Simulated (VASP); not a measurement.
## ZnCdO2 in VASP 6.6.1, single-point calculation

INCAR

```
GGA = PE
NBANDS = 26
ISMEAR = -1
LWAVE = .FALSE.
LASPH = .TRUE.
IBRION = -1
ENCUT = 520
LREAL = .FALSE.
PREC = Accurate
ISIF = 2
LCHARG = .FALSE.
SIGMA = 0.02
EDIFF = 1E-7
NELM = 120
NSW = 0
```

KPOINTS

```
KPOINTS created by Atomic Simulation Environment
0
Monkhorst-Pack
8 8 6
0 0 0
```

POSCAR

```
Zn O  Cd
 1.0000000000000000
     3.4541608860999999    0.0000000000000000    0.0000000000000000
     0.0000000000000000    3.4541608860999999    0.0000000000000000
     0.0000000000000000    0.0000000000000000    4.6809899205000001
 Zn  O   Cd
   1   2   1
Cartesian
 -0.0000000000000000  0.0000000000000000 -0.0000000000000000
  0.0000000000000000  1.7270804430499997  0.9947052966170264
  1.7270804430499997  0.0000000000000000  3.6862846238829730
  1.7270804430499997  1.7270804430499997  2.3404949602499996
```

The recommended PBE PAW datasets give the neutral cell 36 valence electrons.

Command

```
mpirun -np 1 vasp_std
```

Predict the outcome of this run.

It converged. Results: gap between bands v and c on the k mesh 0.88 eV; least direct gap on the k mesh 0.88 eV; pressure 5.0 GPa; largest force 0.02 eV/Å. Band v is the last that the valence electrons fill when counted band by band, and c is the next.

OSZICAR

```
N       E                     dE             d eps       ncg     rms          rms(c)
DAV:   1     0.321547786869E+03    0.32155E+03   -0.18935E+04  1560   0.170E+03
DAV:   2     0.857786604866E+01   -0.31297E+03   -0.29352E+03  1638   0.406E+02
DAV:   3    -0.197532594343E+02   -0.28331E+02   -0.27998E+02  1770   0.127E+02
DAV:   4    -0.201931409653E+02   -0.43988E+00   -0.43905E+00  1718   0.162E+01
DAV:   5    -0.201951746340E+02   -0.20337E-02   -0.20336E-02  1732   0.114E+00    0.155E+01
DAV:   6    -0.163231648654E+02    0.38720E+01   -0.83888E+00  2432   0.634E+01    0.102E+01
DAV:   7    -0.165290961764E+02   -0.20593E+00   -0.32852E+00  1616   0.176E+01    0.650E+00
DAV:   8    -0.165478399664E+02   -0.18744E-01   -0.72932E-01  1760   0.785E+00    0.196E+00
DAV:   9    -0.164702870538E+02    0.77553E-01   -0.19056E-01  2102   0.604E+00    0.228E-01
DAV:  10    -0.164729314995E+02   -0.26444E-02   -0.24702E-02  1578   0.112E+00    0.894E-02
DAV:  11    -0.164732035751E+02   -0.27208E-03   -0.25929E-04  1722   0.251E-01    0.340E-02
DAV:  12    -0.164732417951E+02   -0.38220E-04   -0.70942E-05  1722   0.114E-01    0.108E-02
DAV:  13    -0.164732480775E+02   -0.62824E-05   -0.14309E-05  1830   0.631E-02    0.109E-02
DAV:  14    -0.164732484381E+02   -0.36067E-06   -0.72257E-06  2310   0.551E-02    0.425E-03
DAV:  15    -0.164732483654E+02    0.72729E-07   -0.18506E-06  1688   0.202E-02    0.211E-03
DAV:  16    -0.164732483752E+02   -0.98098E-08   -0.28433E-07  1782   0.650E-03
   1 F= -.16473248E+02 E0= -.16473248E+02  d E =-.250922E-10
```

The shifted mesh misses Γ, so a band edge there is missed.

On sound settings PBE gives a gap of 0.06 eV on its mesh and a pressure of 5.0 GPa for the intended cell.

The VASP run behind this (4 atoms in its input) took 40 s of wall time on one MPI rank of Intel Xeon Platinum 8488C. The host was shared with other jobs.
